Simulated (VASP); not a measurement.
OSZICAR of a VASP run on CdZn35O36:

OSZICAR:
```
...
DAV:   3    -0.287337280637E+02   -0.24650E+04   -0.22916E+04   812   0.285E+02
DAV:   4    -0.364482944998E+03   -0.33575E+03   -0.32952E+03   856   0.115E+02
DAV:   5    -0.376118758233E+03   -0.11636E+02   -0.11561E+02   872   0.210E+01    0.633E+01
RMM:   6    -0.316452119380E+03    0.59667E+02   -0.21826E+02   776   0.219E+01    0.470E+01
RMM:   7    -0.317586880196E+03   -0.11348E+01   -0.31890E+01   776   0.121E+01    0.195E+01
RMM:   8    -0.317167132724E+03    0.41975E+00   -0.50953E+00   776   0.443E+00    0.119E+01
RMM:   9    -0.317167843327E+03   -0.71060E-03   -0.17108E+00   776   0.329E+00    0.150E+00
RMM:  10    -0.317169305687E+03   -0.14624E-02   -0.68548E-01   792   0.105E+00    0.747E-01
RMM:  11    -0.317176816700E+03   -0.75110E-02   -0.98267E-02   791   0.529E-01    0.334E-01
RMM:  12    -0.317183292344E+03   -0.64756E-02   -0.26829E-02   781   0.256E-01    0.344E-01
RMM:  13    -0.317181309083E+03    0.19833E-02   -0.92021E-03   788   0.129E-01    0.793E-02
RMM:  14    -0.317181439195E+03   -0.13011E-03   -0.30667E-03   793   0.669E-02    0.285E-02
RMM:  15    -0.317181491784E+03   -0.52588E-04   -0.57635E-04   759   0.298E-02    0.293E-02
RMM:  16    -0.317181502997E+03   -0.11213E-04   -0.17825E-04   713   0.216E-02    0.194E-02
RMM:  17    -0.317181493862E+03    0.91345E-05   -0.29607E-05   549   0.105E-02
   1 F= -.31718149E+03 E0= -.31718149E+03  d E =-.317181E+03
       N       E                     dE             d eps       ncg     rms          rms(c)
DAV:   1    -0.315430000301E+03    0.17515E+01   -0.69565E+02   776   0.420E+01    0.105E+01
RMM:   2    -0.317978283676E+03   -0.25483E+01   -0.27620E+01   776   0.850E+00    0.764E+00
RMM:   3    -0.318292670862E+03   -0.31439E+00   -0.41337E+00   786   0.334E+00    0.360E+00
RMM:   4    -0.318271799353E+03    0.20872E-01   -0.38993E-01   796   0.137E+00    0.149E+00
RMM:   5    -0.318268557275E+03    0.32421E-02   -0.87433E-02   781   0.646E-01    0.546E-01
RMM:   6    -0.318269553727E+03   -0.99645E-03   -0.25062E-02   790   0.247E-01    0.223E-01
RMM:   7    -0.318269290797E+03    0.26293E-03   -0.49298E-03   801   0.138E-01    0.117E-01
RMM:   8    -0.318269360059E+03   -0.69261E-04   -0.12786E-03   817   0.487E-02    0.520E-02
RMM:   9    -0.318269363833E+03   -0.37740E-05   -0.18579E-04   703   0.224E-02    0.156E-02
RMM:  10    -0.318269367308E+03   -0.34748E-05   -0.45984E-05   551   0.113E-02
   2 F= -.31826937E+03 E0= -.31826937E+03  d E =-.108787E+01
       N       E                     dE             d eps       ncg     rms          rms(c)
DAV:   1    -0.318267246144E+03    0.21177E-02   -0.15225E+00   840   0.198E+00    0.367E-01
RMM:   2    -0.318270792616E+03   -0.35465E-02   -0.38819E-02   776   0.326E-01    0.233E-01
RMM:   3    -0.318270973287E+03   -0.18067E-03   -0.45549E-03   776   0.123E-01    0.808E-02
RMM:   4    -0.318270979514E+03   -0.62270E-05   -0.59750E-04   767   0.445E-02    0.471E-02
RMM:   5    -0.318270973930E+03    0.55839E-05   -0.97285E-05   634   0.193E-02
   3 F= -.31827097E+03 E0= -.31827097E+03  d E =-.108948E+01
       N       E                     dE             d eps       ncg     rms          rms(c)
DAV:   1    -0.318323276325E+03   -0.52297E-01   -0.53430E+01   800   0.130E+01    0.146E+00
RMM:   2    -0.318385846715E+03   -0.62570E-01   -0.72275E-01   776   0.168E+00    0.937E-01
RMM:   3    -0.318389326782E+03   -0.34801E-02   -0.89620E-02   776   0.604E-01    0.449E-01
RMM:   4    -0.318388673393E+03    0.65339E-03   -0.12856E-02   793   0.253E-01    0.251E-01
RMM:   5    -0.318388428105E+03    0.24529E-03   -0.34055E-03   780   0.125E-01    0.827E-02
RMM:   6    -0.318388494391E+03   -0.66286E-04   -0.10476E-03   797   0.572E-02    0.414E-02
RMM:   7    -0.318388500708E+03   -0.63178E-05   -0.22057E-04   774   0.305E-02    0.217E-02
RMM:   8    -0.318388506474E+03   -0.57652E-05   -0.58358E-05   605   0.128E-02
   4 F= -.31838851E+03 E0= -.31838851E+03  d E =-.117533E+00
       N       E                     dE             d eps       ncg     rms          rms(c)
DAV:   1    -0.318389367624E+03   -0.86692E-03   -0.77190E+00   832   0.498E+00    0.526E-01
RMM:   2    -0.318398122958E+03   -0.87553E-02   -0.10180E-01   776   0.629E-01    0.332E-01
RMM:   3    -0.318398624311E+03   -0.50135E-03   -0.12530E-02   776   0.224E-01    0.163E-01
RMM:   4    -0.318398510661E+03    0.11365E-03   -0.16984E-03   790   0.858E-02    0.905E-02
RMM:   5    -0.318398479045E+03    0.31615E-04   -0.49876E-04   779   0.447E-02    0.268E-02
RMM:   6    -0.318398488983E+03   -0.99375E-05   -0.13880E-04   743   0.214E-02    0.148E-02
RMM:   7    -0.318398489604E+03   -0.62159E-06   -0.25333E-05   506   0.103E-02
   5 F= -.31839849E+03 E0= -.31839849E+03  d E =-.127516E+00
       N       E                     dE             d eps       ncg     rms          rms(c)
DAV:   1    -0.318396545297E+03    0.19437E-02   -0.82685E+00   800   0.549E+00    0.585E-01
RMM:   2    -0.318415808764E+03   -0.19263E-01   -0.20961E-01   776   0.952E-01    0.431E-01
RMM:   3    -0.318417084273E+03   -0.12755E-02   -0.26821E-02   776   0.355E-01    0.219E-01
RMM:   4    -0.318416876123E+03    0.20815E-03   -0.28968E-03   784   0.126E-01    0.159E-01
RMM:   5    -0.318416703672E+03    0.17245E-03   -0.91488E-04   776   0.690E-02    0.705E-02
RMM:   6    -0.318416719791E+03   -0.16119E-04   -0.27317E-04   775   0.303E-02    0.392E-02
RMM:   7    -0.318416708617E+03    0.11174E-04   -0.65290E-05   640   0.167E-02    0.188E-02
RMM:   8    -0.318416711357E+03   -0.27407E-05   -0.21304E-05   497   0.724E-03
   6 F= -.31841671E+03 E0= -.31841671E+03  d E =-.182218E-01
       N       E                     dE             d eps       ncg     rms          rms(c)
DAV:   1    -0.318412482126E+03    0.42265E-02   -0.30870E+00   816   0.335E+00    0.355E-01
RMM:   2    -0.318419607321E+03   -0.71252E-02   -0.77537E-02   776   0.578E-01    0.263E-01
RMM:   3    -0.318420081853E+03   -0.47453E-03   -0.99460E-03   776   0.216E-01    0.133E-01
RMM:   4    -0.318420003488E+03    0.78364E-04   -0.10652E-03   782   0.756E-02    0.981E-02
RMM:   5    -0.318419938749E+03    0.64739E-04   -0.34921E-04   776   0.421E-02    0.427E-02
RMM:   6    -0.318419944952E+03   -0.62032E-05   -0.98217E-05   710   0.184E-02
   7 F= -.31841994E+03 E0= -.31841994E+03  d E =-.214553E-01
       N       E                     dE             d eps       ncg     rms          rms(c)
DAV:   1    -0.318421667419E+03   -0.17287E-02   -0.26063E+00   832   0.306E+00    0.239E-01
RMM:   2    -0.318424824541E+03   -0.31571E-02   -0.34903E-02   776   0.394E-01    0.162E-01
RMM:   3    -0.318424993430E+03   -0.16889E-03   -0.41933E-03   776   0.141E-01    0.891E-02
RMM:   4    -0.318424952599E+03    0.40831E-04   -0.50789E-04   778   0.535E-02    0.521E-02
RMM:   5    -0.318424934057E+03    0.18542E-04   -0.14922E-04   774   0.282E-02    0.201E-02
RMM:   6    -0.318424937527E+03   -0.34707E-05   -0.45181E-05   578   0.127E-02
   8 F= -.31842494E+03 E0= -.31842494E+03  d E =-.499258E-02
       N       E                     dE             d eps       ncg     rms          rms(c)
DAV:   1    -0.318423089290E+03    0.18448E-02   -0.24363E+00   840   0.296E+00    0.230E-01
RMM:   2    -0.318426012317E+03   -0.29230E-02   -0.32367E-02   776   0.379E-01    0.156E-01
RMM:   3    -0.318426159595E+03   -0.14728E-03   -0.38335E-03   776   0.136E-01    0.855E-02
RMM:   4    -0.318426120478E+03    0.39117E-04   -0.47541E-04   778   0.516E-02    0.500E-02
RMM:   5    -0.318426103368E+03    0.17109E-04   -0.14140E-04   773   0.272E-02    0.188E-02
RMM:   6    -0.318426106659E+03   -0.32906E-05   -0.43772E-05   565   0.123E-02
   9 F= -.31842611E+03 E0= -.31842611E+03  d E =-.616171E-02
       N       E                     dE             d eps       ncg     rms          rms(c)
DAV:   1    -0.318424906916E+03    0.11965E-02   -0.22936E+00   824   0.287E+00    0.220E-01
RMM:   2    -0.318428172192E+03   -0.32653E-02   -0.35629E-02   776   0.389E-01    0.141E-01
RMM:   3    -0.318428361855E+03   -0.18966E-03   -0.44110E-03   776   0.143E-01    0.760E-02
RMM:   4    -0.318428340713E+03    0.21142E-04   -0.47610E-04   780   0.497E-02    0.534E-02
RMM:   5    -0.318428320755E+03    0.19958E-04   -0.14250E-04   744   0.264E-02    0.197E-02
RMM:   6    -0.318428323844E+03   -0.30892E-05   -0.37789E-05   554   0.120E-02
  10 F= -.31842832E+03 E0= -.31842832E+03  d E =-.221719E-02
       N       E                     dE             d eps       ncg     rms          rms(c)
DAV:   1    -0.318427586658E+03    0.73410E-03   -0.63412E-01   848   0.151E+00    0.115E-01
RMM:   2    -0.318428506946E+03   -0.92029E-03   -0.10027E-02   776   0.206E-01    0.759E-02
RMM:   3    -0.318428557904E+03   -0.50958E-04   -0.12309E-03   776   0.755E-02    0.421E-02
RMM:   4    -0.318428550885E+03    0.70189E-05   -0.13592E-04   737   0.267E-02    0.291E-02
RMM:   5    -0.318428545017E+03    0.58676E-05   -0.41819E-05   585   0.145E-02
  11 F= -.31842855E+03 E0= -.31842855E+03  d E =-.243836E-02
       N       E                     dE             d eps       ncg     rms          rms(c)
DAV:   1    -0.318428313229E+03    0.23766E-03   -0.10774E+00   800   0.197E+00    0.156E-01
RMM:   2    -0.318429883155E+03   -0.15699E-02   -0.17054E-02   776   0.269E-01    0.911E-02
RMM:   3    -0.318429982027E+03   -0.98872E-04   -0.21080E-03   776   0.987E-02    0.505E-02
RMM:   4    -0.318429973142E+03    0.88850E-05   -0.23329E-04   770   0.346E-02    0.330E-02
RMM:   5    -0.318429965419E+03    0.77228E-05   -0.65657E-05   686   0.183E-02
  12 F= -.31842997E+03 E0= -.31842997E+03  d E =-.142040E-02
```

Q: Which electronic solver shows in the log?

A: It is blocked Davidson (ALGO = Normal, or the opening steps of other solvers) and then RMM-DIIS (ALGO = Fast or VeryFast). The INCAR had ALGO = Fast.

Q: Can the final energy be trusted as converged?

A: Self-consistency was reached. It stopped with EDIFF = 1E-5, NELM = 100, NSW = 60 and EDIFFG = -0.03 after 12 ionic steps (PBE GGA, plane waves, VASP's PBE PAW potentials (set 64)).  The supercell is sampled at Γ alone, which is coarse: total energies, pressure and levels can be off, energies of defects by several tenths of an eV.

The cell is a supercell with a defect, built from ZnO (wurtzite): Cd_Zn. The run is not spin-polarised, so no state with unpaired spins was tried.
